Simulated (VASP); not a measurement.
ZnS (wurtzite) relaxed at rising pressure, in one space group throughout; other phases were not tried. The pressures are those reached. These are LDA (Ceperley-Alder, Perdew-Zunger), VASP's LDA PAW potentials (set 64) (plane waves; VASP 6.6.1) values and carry that method's errors.

```tsv
P (GPa)	V (Å³/atom)	k-mesh
-0.04	18.648	7×7×4
5.09	17.682	7×7×4
9.95	16.968	7×7×4
20.15	15.827	7×7×4
29.93	15.013	7×7×4
```

The run at 44.94 GPa, not in the table, used an 8×8×4 mesh.

Q: Fit an equation of state and predict the volume at 44.94 GPa.

A: Least squares on the third-order Birch-Murnaghan form, P = (3B0/2)(y⁷ − y⁵)[1 + (3/4)(B′ − 4)(y² − 1)] with y = (V0/V)^(1/3), gives V0 = 18.639 Å³/atom, B0 = 86 GPa and B′ = 4.3, and so 14.066 Å³/atom. The run gave 14.050 Å³/atom, -0.1 % from the fit.

Pressures at which the relaxation failed are left out.

The compound is ZnS in the wurtzite structure, the high-temperature form.
